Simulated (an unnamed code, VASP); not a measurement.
# MoW2 (MoW2 in the C11b ordering) in two plane-wave programs, part 2 of 2

Aim: how closely do two programs agree when they are given the same cell, functional and k mesh? The cell is generated by rule, not measured, and may not be a known phase. The cell is taken from a series of runs on this material, whose earlier steps may have relaxed, scaled, displaced or heated it; both programs get it as it stands.

VASP 6.6.1 and the unnamed code.

So far: Starting point; VASP: relaxation of cell and atoms, PBE; the unnamed code: relaxation of cell and atoms, PBE; Side by side.

## (5) VASP: zone-centre phonons, PBE

Level of this step: PBE; plane waves and PAW (Mo_sv, W); invented cell (VASP).

Second derivatives magnify differences that forces hide, and they need a tight electronic threshold.

Contents of INCAR:

```
SYSTEM = MoW2
PREC = Accurate
ENCUT = 600
EDIFF = 1E-08
NELM = 120
ISMEAR = 1
SIGMA = 0.2
LREAL = .FALSE.
ALGO = Normal
GGA = PE
NBANDS = 19
LASPH = .TRUE.
LORBIT = 11
LWAVE = .FALSE.
LCHARG = .FALSE.
ISIF = 2
IBRION = 8
GGA_COMPAT = .FALSE.
KPAR = 2
```

Contents of POSCAR:

```
MoW2
1.0
    3.1777359903      0.0000000000     -0.0000016778
    0.0000000000      3.1777359903     -0.0000016778
    1.5888705081      1.5888705081      4.7595544150
Mo W
1 2
Direct
    0.0000000000      0.0000000000      0.0000000000
    0.6664693968      0.6664693968      0.6670612063
    0.3335306031      0.3335306031      0.3329387937
```

Contents of KPOINTS:

```
Automatic mesh
0
Gamma
6 6 6
0 0 0
```

The projector-augmented-wave data sets are Mo_sv and W (PBE family, release 64).

Run with:

```console
> mpirun -np 2 vasp_std
```

Numbers of over 12 decimals in the logs are rounded to 6 here.

The log of the run:

```text
[... set-up lines as in an earlier step ...]
 entering main loop
       N       E                     dE             d eps       ncg     rms          rms(c)
DAV:   1     0.178795541226E+03    0.17880E+03   -0.14278E+04  1140   0.146E+03
DAV:   2    -0.289361576648E+02   -0.20773E+03   -0.20188E+03  1235   0.403E+02
DAV:   3    -0.387977182317E+02   -0.98616E+01   -0.94478E+01  1576   0.702E+01
DAV:   4    -0.390326725362E+02   -0.23495E+00   -0.23353E+00  1439   0.966E+00
[...]
DAV:  14    -0.369891709236E+02   -0.45218E-07   -0.17782E-07  1446   0.269E-03    0.736E-04
DAV:  15    -0.369891707610E+02    0.16259E-06   -0.13928E-08   956   0.782E-04    0.223E-04
DAV:  16    -0.369891707653E+02   -0.43729E-08   -0.19275E-09   777   0.360E-04
   1 F= -.36989171E+02 E0= -.36988234E+02  d E =-.280905E-02
 Linear response reoptimize wavefunctions to high precision
DAV:   1    -0.369891707660E+02   -0.61027E-09   -0.27435E-10   809   0.131E-04
DAV:   2    -0.369891707660E+02    0.45475E-12   -0.83793E-11   759   0.642E-05
 Linear response DOF=           4
 Linear response progress:
[...]
RMM:  10    -0.112635596548E+00    0.53416E-06   -0.35101E-07  5090   0.157E-04    0.325E-05
RMM:  11    -0.112635431329E+00    0.16522E-06   -0.32360E-07  5520   0.775E-05    0.110E-05
RMM:  12    -0.112635427565E+00    0.37647E-08    0.26872E-10  5459   0.482E-05    0.289E-06
 first order change of Fermi-energy   0.32023E-06
 force on displaced ion       2 direction 1 :  -7.812  -0.000  -0.001
 Linear response progress:
  Degree of freedom:   4/  4
       N       E                     dE             d eps       ncg     rms          rms(c)
RMM:   1    -0.131461707187E+00   -0.13146E+00   -0.98098E-02  2272   0.175E+00
RMM:   2    -0.126713523882E+00    0.47482E-02   -0.52984E-03  1770   0.419E-01    0.224E-01
RMM:   3    -0.126287911684E+00    0.42561E-03   -0.30052E-03  1835   0.273E-01    0.263E-01
RMM:   4    -0.125851406162E+00    0.43651E-03   -0.62370E-04  1747   0.154E-01    0.129E-01
[...]
RMM:  12    -0.125962165317E+00    0.16840E-06    0.25321E-08  2274   0.847E-05    0.156E-05
RMM:  13    -0.125962108612E+00    0.56706E-07   -0.55413E-08  2287   0.445E-05    0.388E-06
RMM:  14    -0.125962099962E+00    0.86501E-08    0.50680E-08  2360   0.301E-05    0.325E-06
 first order change of Fermi-energy   0.73051E+00
 force on displaced ion       2 direction 3 :  -0.000  -0.000 -17.675
 Linear response finished
```

Hardware: 2 MPI ranks of Intel Xeon Platinum 8375C at 2.90GHz (Ice Lake), shared host.

OUTCAR, selected parts (step 5):

```text
  Total       -0.7049368     -0.7049368     -0.3102574     -0.0000000      0.0000002      0.0000002
  in kB      -23.4995051    -23.4995051    -10.3426231     -0.0000000      0.0000069      0.0000069
  external PRESSURE =     -19.1138778 kB  Pullay stress =       0.0000000 kB

 POSITION                                       TOTAL-FORCE (eV/Angst)
 -----------------------------------------------------------------------------------
      0.00000      0.00000      0.00000        -0.000000     -0.000000      0.000000
      3.17774      3.17774      3.17491        -0.000000     -0.000000     -0.153813
      1.58887      1.58887      1.58464         0.000000      0.000000      0.153813
 -----------------------------------------------------------------------------------
    total drift:                               -0.000000     -0.000000     -0.000000

[... 2 further parts left out ...]
```

The k-mesh is coarse for a metal.

## (6) the unnamed code: zone-centre phonons, PBE

The same cell, functional, mesh and smearing now go to the unnamed code, which takes its cutoff from its data sets.

The cell is taken from a series of runs on this material, whose earlier steps may have relaxed, scaled, displaced or heated it; both programs get it as it stands.

Contents of input.yaml:

```yaml
crystal:
  lattice:
    - [3.1777359903, 0.0, -1.6778e-06]
    - [0.0, 3.1777359903, -1.6778e-06]
    - [1.5888705081, 1.5888705081, 4.759554415]
  atoms:
    - { symbol: Mo, position: [0.0, 0.0, 0.0] }
    - { symbol: W, position: [0.6664693968, 0.6664693968, 0.6670612063] }
    - { symbol: W, position: [0.3335306032, 0.3335306032, 0.3329387937] }
kpoints:
  mp_grid: { grid: [6, 6, 6] }
hamiltonian:
  xc: pbe
scf:
  occupations: { method: methfessel_paxton, width: 0.2 }
output:
  eigenvalues: true
phonons:
  method: dfpt
  qmesh: [2, 2, 2]
  temperatures: { t_max: 1000, t_step: 50 }
  qpath:
    path:
      - [[0.0, 0.0, 0.0], [0.5, 0.5, 0.5], [0.5, 0.5, 0.75], [0.5, 0.0, 0.5], [0.0, 0.0, 0.0], [0.0, 0.0, 0.5], [0.44427979, 0.0, 0.7221399]]
      - [[0.55572021, 0.0, 0.2778601], [0.0, 0.0, 0.0]]
      - [[0.5, 0.5, 0.5], [0.55572021, 0.44427979, 0.5]]
      - [[0.44427979, 0.44427979, 0.94427979], [0.0, 0.0, 0.5]]
    npoints: 10
```

Run with:

```console
> dft run input.yaml --threads 4 --pin off --max-ram 8192MiB --backend cpu --events-out ev --progress --plain --runs-dir out
```

The log of the run:

```text
[...]
largest difference from the sums on the solved wave vectors: F 6.60e-2 eV, S 9.83e-5 and C_V 3.23e-5 eV/K
  zero-point energy: 0.093717 eV/cell   skipped modes (ω ≤ 0): 3   left out of the sums: 5.95e-5 of the cell's modes: C_V's classical limit lies that fraction below 3 k_B per atom; for a crystal, a wire or a layer, F and S can be off by more, and a phonons.interpolated_qmesh denser along its periods is the remedy for the sampling
[key lines of the parts left out:]
SCF converged after 8 iterations
Free energy (F): -25725.690876 eV
Fermi energy:    21.735816 eV
```

Run time: 35 s. Hardware: 4 threads of Intel Xeon Platinum 8375C at 2.90GHz (Ice Lake), shared host; peak memory 0.82 GiB.

## (7) Side by side

What differs besides the data sets and the points named for the pairs above, as far as they apply: VASP's run holds the zone centre alone; the data sets hold 42 valence electrons in the unnamed code (on its default PAW (the set named soft_2) files) and 26 in VASP. Total energies have different zeros and are not compared.

The two programs side by side:

```tsv
quantity	unnamed code	VASP	difference
optical mode 1 to 2 (cm⁻¹)	137.3	131.3	+4.57 %
optical mode 3 to 4 (cm⁻¹)	169.4	167.5	+1.13 %
optical mode 5 (cm⁻¹)	203.4	198.8	+2.29 %
optical mode 6 (cm⁻¹)	246.6	247.1	-0.19 %
```

Modes are paired by rising frequency, not by their patterns, so a pair may set unlike modes beside each other; they are those without the splitting of longitudinal modes.

## (8) Summary of results

```json
{"difference in volume (relaxation of cell and atoms, PBE)": "0.67 %", "r.m.s. difference of the optical zone-centre modes, each program's sorted by frequency (zone-centre phonons, PBE)": "4.1 cm⁻¹", "difference in optical mode 1 to 2 (zone-centre phonons, PBE)": "+4.6 %"}
```

The difference in volume is 0.67 % (relaxation of cell and atoms, PBE), within the 1.2 % picked in this series as the mark of a large difference, as far as the stopping tolerances let one tell. The data sets hold unlike numbers of valence electrons (42 in the unnamed code and 26 in VASP), so part of the differences may come from the potentials. Among the rows given in per cent, the largest difference of the zone-centre phonons, PBE pair is in optical mode 1 to 2, +4.6 %. 1 further pair of this series is not shown here. How closely two codes agree says nothing of how well the functional describes the real material.

[Lines on the potential files, build, host, timing and source positions are cut from VASP's logs without a mark.]

[Logs are printed without paths, hosts, clocks, repeated set-up lines and the standing remarks that a program may print on its own settings, such as how far it seeks lower states.]

[Hosts, paths, dates, database ids (printed as entryN), source tags and the programs' standing remarks are cut or masked in the printed files.]

[VASP runs that did not converge can be left out without a line of their own.]
